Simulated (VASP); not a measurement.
Energy against volume of EuS (rock salt). Method: r2SCAN meta-GGA, VASP's PBE PAW potentials (set 64) (plane waves; VASP). Run with 520 eV cut-off, 8×8×8 Γ-centred mesh, Gaussian smearing of 0.050 eV, potentials Eu_2 S.

The 4f electrons are frozen in the core of the lanthanide potential, so 4f levels, which can set the real gap, and their magnetism are missing.

```csv
V (Å³/atom),E (eV/atom)
24.284,-20.25079
25.035,-20.25556
25.786,-20.25145
26.537,-20.23981
```

**Question.** Fit these four points and predict the energy of the run at 23.533 Å³/atom.

**Answer.** A cubic in V^(−2/3), the third-order Birch-Murnaghan form, passes through the four points with V0 = 25.04 Å³/atom and B0 = 63 GPa, and gives -20.2355 eV/atom there. The run gave -20.2356 eV/atom, -0.1 meV/atom from the fit; all five points give B0 = 63 GPa.

The compound is EuS in the rock salt structure. It was relaxed first, which changed the volume by -6 %.
